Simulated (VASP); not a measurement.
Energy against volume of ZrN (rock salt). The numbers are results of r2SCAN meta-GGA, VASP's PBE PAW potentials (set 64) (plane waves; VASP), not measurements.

```csv
V (Å³/atom),E (eV/atom)
11.341,-17.87626
11.703,-17.90727
12.065,-17.91728
12.427,-17.90939
12.789,-17.88623
```

Q: Fit a third-order Birch-Murnaghan equation of state.

A: 
```yaml
volume_per_atom: 12.08 Å^3/atom
bulk_modulus: 262 GPa
pressure_derivative_of_the_bulk_modulus: 4.30
lattice_constant_a: 4.589 Å
```

The compound is ZrN in the rock salt structure. It was relaxed first.
